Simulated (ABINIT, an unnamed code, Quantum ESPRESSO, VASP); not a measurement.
Code comparison for BAs (F-43m, 2 atoms in the cell)

Self-consistent single point.

```
CELL_PARAMETERS angstrom
      0.00000     2.39000     2.39000
      2.39000     0.00000     2.39000
      2.39000     2.39000     0.00000
ATOMIC_POSITIONS crystal
  B  0.00000 0.00000 0.00000
  As 0.25000 0.25000 0.25000
```

Shared settings, as the unnamed code writes them: kpoints.mp_grid.grid = 8 8 8; magnetization.spin_orbit = true; scf.occupations.method = fermi_dirac; scf.occupations.width = 0.05 eV. Potentials and cutoffs stand in the table.

```json
[
 {"code": "Quantum ESPRESSO", "model": "PBE, spin-orbit coupling, PseudoDojo fully relativistic norm-conserving (PBE) pseudopotentials", "pressure (GPa)": "2.52", "gap on the mesh (eV)": "1.145", "cutoff": "85 Ry"},
 {"code": "unnamed code", "model": "PBE with spin-orbit coupling, default PAW files", "pressure (GPa)": "2.39", "gap on the mesh (eV)": "–", "cutoff": "default"},
 {"code": "VASP", "model": "PBE, spin-orbit coupling, VASP's PBE PAW potentials (set 64)", "pressure (GPa)": "–", "gap on the mesh (eV)": "1.127", "cutoff": "400 eV"},
 {"code": "ABINIT", "model": "PBE, spin-orbit coupling, PAW (JTH v2.0 PBE PAW)", "pressure (GPa)": "2.48", "gap on the mesh (eV)": "1.132", "cutoff": "40 Ry"}
]
```

A dash marks a value that a program does not give, or that is left out as unsure.

No gap is tabulated for the unnamed code: it is not read from that output, or partly filled or unconverged empty levels leave it unsure.

Gaps are read on the mesh.

The spread over the programs that give each value: pressure within 0.13 GPa; gap on the mesh within 0.018 eV.

The unnamed code's pressure is given at a fixed set of plane waves, as the other plane-wave codes print theirs; with its correction for the finite basis it is 2.49 GPa.

VASP's run is marked for a possible Pulay error in its stress at this cutoff; no cutoff test was made.

The starting cell has typed, rounded lattice constants, without a prior relaxation at this level.

Left out of this page: Elk, FLEUR and SIESTA (not drawn, or without a comparable value).

Keys are those of the unnamed code.
